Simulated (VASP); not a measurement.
Collinear spin orders of NiO (rock salt, AFM-II order), each at the geometry relaxed in the ferromagnetic state (one order's cell is shown).

Consider the following.

```
NiO
1.0
    4.19742     2.09868     2.09868
    2.09868     4.19742     2.09868
    2.09868     2.09868     4.19742
Ni O
2 2
Cartesian
  0.00000   0.00000   0.00000
  4.19739   4.19739   4.19739
  2.09869   2.09869   2.09869
  6.29608   6.29608   6.29608
```
Starting moments (μB, in the order of the record's atoms Ni Ni O O): 1.8 1.8 0.0 0.0.

Calculation: PBE GGA + U (Dudarev), VASP's PBE PAW potentials (set 64) (plane waves; VASP). Run with 520 eV cut-off, 10×10×10 Γ-centred mesh, Gaussian smearing of 0.050 eV, potentials Ni O, U − J: Ni 6.20 eV.

Q: Which of these orders lies lowest, and by how much: ferromagnetic; moments of sites 2 reversed?

A: The order «moments of sites 2 reversed» lies lowest, by 36.4 meV/atom.
```tsv
order	energy over the lowest (meV/atom)	largest site moment (μB)
ferromagnetic	36.4	1.82
moments of sites 2 reversed	0.0	1.75
```

The compound is NiO in the rock salt, AFM-II order structure. It was relaxed first.
